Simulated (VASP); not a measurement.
A cell of AlN (wurtzite) near equilibrium:

```yaml
crystal:
  lattice:
    - [1.56475, -2.71023, 0.00000]
    - [1.56475, 2.71023, 0.00000]
    - [0.00000, 0.00000, 5.01493]
  atoms:
    - { symbol: Al, position: [0.66667, 0.33333, 0.50012] }
    - { symbol: Al, position: [0.33333, 0.66667, 0.00012] }
    - { symbol: N, position: [0.66667, 0.33333, 0.88188] }
    - { symbol: N, position: [0.33333, 0.66667, 0.38188] }
```

The numbers are results of PBE GGA, VASP's PBE PAW potentials (set 64) (plane waves; VASP), not measurements.

```
run               ΔE (meV/atom)    σxx    σyy    σzz  largest shear component, with its sign (GPa)
----------------  -------------  -----  -----  -----  --------------------------------------------
as it is                    0.0  -0.20  -0.20  -0.14                                          0.00
after one change            0.1  -0.20  -0.20  -0.14                                         -0.62
```
Stress is in GPa, positive when the cell is compressed.

Q: What was changed between the two runs?
A) shear strain γ_xz = +0.5 %
B) isotropic strain of +4.0 % with the ions relaxed
C) uniaxial strain of -1.5 % along z
D) biaxial strain of +0.5 % in the xz plane

A: A, shear strain γ_xz = +0.5 %

The compound is AlN in the wurtzite structure.
